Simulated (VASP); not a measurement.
Input:

```
CELL_PARAMETERS angstrom
      0.00000     2.06004     2.06004
      2.06004     0.00000     2.06004
      2.06004     2.06004     0.00000
ATOMIC_POSITIONS crystal
  V  0.00000 0.00000 0.00000
  N  0.50000 0.50000 0.50000
```

All values below come from PBE GGA, VASP's PBE PAW potentials (set 64) (plane waves; VASP). Numerical set-up: 600 eV cut-off, 14×14×14 Γ-centred mesh, first-order Methfessel-Paxton smearing of 0.10 eV, potentials V_sv N.

Each row applies one change to this cell, which was relaxed at other settings and keeps the small stress of the first row; at a fixed cut-off the stress holds a Pulay part, so it need not integrate to ΔE exactly. Stress is in GPa, positive when the cell is compressed.

```json
[
 {"change": "none", "ΔE (meV/atom)": "0.0", "σxx": "-0.17", "σyy": "-0.17", "σzz": "-0.17", "largest shear component, with its sign (GPa)": "0.00"},
 {"change": "isotropic strain of -1.0 %", "ΔE (meV/atom)": "8.2", "σxx": "9.95", "σyy": "9.95", "σzz": "9.95", "largest shear component, with its sign (GPa)": "0.00"},
 {"change": "isotropic strain of -1.5 %", "ΔE (meV/atom)": "18.6", "σxx": "15.56", "σyy": "15.56", "σzz": "15.56", "largest shear component, with its sign (GPa)": "0.00"},
 {"change": "uniaxial strain of -4.0 % along z", "ΔE (meV/atom)": "32.6", "σxx": "7.00", "σyy": "7.00", "σzz": "31.58", "largest shear component, with its sign (GPa)": "0.00"},
 {"change": "biaxial strain of +4.0 % in the xy plane", "ΔE (meV/atom)": "58.3", "σxx": "-24.07", "σyy": "-24.07", "σzz": "-12.17", "largest shear component, with its sign (GPa)": "0.00"},
 {"change": "isotropic strain of +3.0 %", "ΔE (meV/atom)": "62.3", "σxx": "-23.17", "σyy": "-23.17", "σzz": "-23.17", "largest shear component, with its sign (GPa)": "0.00"}
]
```

Failed runs are left out, and for metals the shear rows, which the mesh's noise covers.

The compound is VN in the rock salt structure, which distorts at low temperature. The run is not spin-polarised, so no magnetic state was tried. VASP warned that the highest band is occupied, so more bands are needed.
